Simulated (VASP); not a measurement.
Data:

```yaml
crystal:
  lattice:
    - [4.42634, 0.00000, 0.00000]
    - [0.00000, 4.42634, 0.00000]
    - [0.00000, 0.00000, 2.86551]
  atoms:
    - { symbol: Mn, position: [0.00000, 0.00000, 0.00000], spin: 2.4 }
    - { symbol: Mn, position: [0.50000, 0.50000, 0.50000], spin: -2.4 }
    - { symbol: O, position: [0.30387, 0.30387, 0.00000] }
    - { symbol: O, position: [0.80387, 0.19613, 0.50000] }
    - { symbol: O, position: [0.19613, 0.80387, 0.50000] }
    - { symbol: O, position: [0.69613, 0.69613, 0.00000] }
```

These are PW91 GGA, VASP's PBE PAW potentials (set 64) (plane waves; VASP 6.6.1) values and carry that method's errors. Run with 520 eV cut-off, 8×8×12 Γ-centred mesh, tetrahedra with Blöchl corrections, potentials Mn_pv O.

Task: Tabulate the total density of states (states/eV per cell) against energy (eV; zero at the valence-band maximum or, without a gap, the Fermi level).

Result: 
| E (eV) | DOS (states/eV) |
|---|---|
| -9.99 | 0.00 |
| -9.79 | 0.00 |
| -9.50 | 0.00 |
| -9.30 | 0.00 |
| -9.10 | 0.00 |
| -8.81 | 0.00 |
| -8.61 | 0.00 |
| -8.41 | 0.00 |
| -8.21 | 0.00 |
| -7.92 | 0.00 |
| -7.72 | 0.00 |
| -7.52 | 0.15 |
| -7.22 | 1.09 |
| -7.03 | 1.50 |
| -6.83 | 1.94 |
| -6.53 | 4.79 |
| -6.33 | 5.34 |
| -6.13 | 5.54 |
| -5.94 | 6.50 |
| -5.64 | 6.96 |
| -5.44 | 2.16 |
| -5.24 | 4.36 |
| -4.95 | 2.65 |
| -4.75 | 3.98 |
| -4.55 | 3.47 |
| -4.25 | 5.13 |
| -4.06 | 4.86 |
| -3.86 | 6.21 |
| -3.56 | 5.04 |
| -3.36 | 4.58 |
| -3.17 | 3.80 |
| -2.97 | 4.86 |
| -2.67 | 3.82 |
| -2.47 | 4.09 |
| -2.28 | 3.83 |
| -1.98 | 4.01 |
| -1.78 | 5.89 |
| -1.58 | 5.63 |
| -1.29 | 4.95 |
| -1.09 | 5.92 |
| -0.89 | 2.97 |
| -0.59 | 3.21 |
| -0.40 | 3.20 |
| -0.20 | 2.02 |
| 0.00 | 1.12 |
| 0.30 | 1.27 |
| 0.49 | 2.01 |
| 0.69 | 3.00 |
| 0.99 | 5.08 |
| 1.19 | 6.33 |
| 1.39 | 6.09 |
| 1.68 | 4.77 |
| 1.88 | 5.12 |
| 2.08 | 3.80 |
| 2.27 | 3.34 |
| 2.57 | 1.32 |
| 2.77 | 0.91 |
| 2.97 | 0.77 |
| 3.26 | 0.00 |
| 3.46 | 0.00 |
Within 2 eV below the Fermi level the largest weight inside VASP's projection spheres is Mn d, then O p.

The compound is MnO2 in the rutile structure. It was relaxed first.
